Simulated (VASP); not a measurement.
```
CELL_PARAMETERS angstrom
      0.00000     3.10612     3.10612
      3.10612     0.00000     3.10612
      3.10612     3.10612     0.00000
ATOMIC_POSITIONS crystal
  Ga 0.00000 0.00000 0.00000
  Sb 0.25000 0.25000 0.25000
```

These are PBE GGA, VASP's PBE PAW potentials (set 64) (plane waves; VASP) values and carry that method's errors. Settings: 530 eV cut-off, 9×9×9 Γ-centred mesh, first-order Methfessel-Paxton smearing of 0.10 eV, potentials Ga_d Sb.

Q: Give the elastic stiffness tensor with the ions relaxed (GPa, in the frame of the cell).

A: 
|  | xx | yy | zz | yz | xz | xy |
|---|---|---|---|---|---|---|
| xx | 72.0 | 31.3 | 31.3 | 0.0 | 0.0 | 0.0 |
| yy | 31.3 | 72.0 | 31.3 | 0.0 | 0.0 | 0.0 |
| zz | 31.3 | 31.3 | 72.0 | 0.0 | 0.0 | 0.0 |
| yz | 0.0 | 0.0 | 0.0 | 35.3 | 0.0 | 0.0 |
| xz | 0.0 | 0.0 | 0.0 | 0.0 | 35.3 | 0.0 |
| xy | 0.0 | 0.0 | 0.0 | 0.0 | 0.0 | 35.3 |

Q: What does the run give for the Hill bulk modulus, Hill shear modulus, Young's modulus, Poisson's ratio?

A: 
The Hill bulk modulus is 44.8 GPa and the Hill shear modulus is 283 kbar. The Young's modulus comes out as 70.2 GPa. The Poisson's ratio is 0.239.

The compound is GaSb in the zinc blende structure. It was relaxed first, which changed the volume by +6 %.
